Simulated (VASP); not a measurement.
Computed with LDA (Ceperley-Alder, Perdew-Zunger), VASP's LDA PAW potentials (set 64) (plane waves; VASP).

The input files of a VASP run:

File POSCAR:
```
ZrN
1
    0.0000000000     2.2900000000     2.2900000000
    2.2900000000     0.0000000000     2.2900000000
    2.2900000000     2.2900000000     0.0000000000
Zr N
1 1
Direct
  0.0000000000   0.0000000000   0.0000000000
  0.5000000000   0.5000000000   0.5000000000
```

INCAR:
```
ALGO  =  Normal
EDIFF  =  1E-6
ENCUT  =  400
ISIF  =  2
ISMEAR  =  -1
LASPH  =  .True.
LCHARG  =  .False.
LMAXMIX  =  4
LREAL  =  .False.
LWAVE  =  .False.
NELM  =  100
PREC  =  Accurate
SIGMA  =  0.1
SYSTEM  =  ZrN
```

### KPOINTS
```
Regular mesh
0
Gamma
  12 12 12
0 0 0
```

POTCAR, in this order: Zr_sv N (LDA.64 set). Program: vasp_std.

At this cut-off the stress carries a Pulay error, which pulls relaxed volumes low.

**Question.** Predict the energy per atom (σ→0), pressure, band gap (on the k-mesh).

**Answer.** 
```
Quantity                                                     Value
------------------------  ----------------------------------------
energy per atom (σ→0)                              -11.202 eV/atom
band gap (on the k-mesh)  none (metal, semimetal or under 0.01 eV)
pressure                                                -11.85 GPa
```

OSZICAR:
```
...
DAV:   7    -0.224481923574E+02    0.12492E+00   -0.11449E+00  2212   0.842E+00    0.653E+00
DAV:   8    -0.224177606757E+02    0.30432E-01   -0.20697E-01  2000   0.395E+00    0.871E-01
DAV:   9    -0.224134014775E+02    0.43592E-02   -0.47256E-02  2192   0.145E+00    0.402E-01
DAV:  10    -0.224129522358E+02    0.44924E-03   -0.44273E-03  1980   0.722E-01    0.210E-01
DAV:  11    -0.224129231081E+02    0.29128E-04   -0.27751E-04  1972   0.199E-01    0.453E-02
DAV:  12    -0.224129189580E+02    0.41502E-05   -0.10774E-05  2436   0.330E-02    0.309E-03
DAV:  13    -0.224129189210E+02    0.36998E-07   -0.33473E-07  1220   0.736E-03
   1 F= -.22412919E+02 E0= -.22404171E+02  d E =-.174968E-01
```

The structure is a typed ZrN crystal. The cell was not relaxed at this level. The run is one of a series of settings (GGA removed, POTCAR Zr_sv N (LDA.64 set) against the base run), some of them coarse on purpose. The electron count is odd and the run is not spin-polarised, which forces a metal.
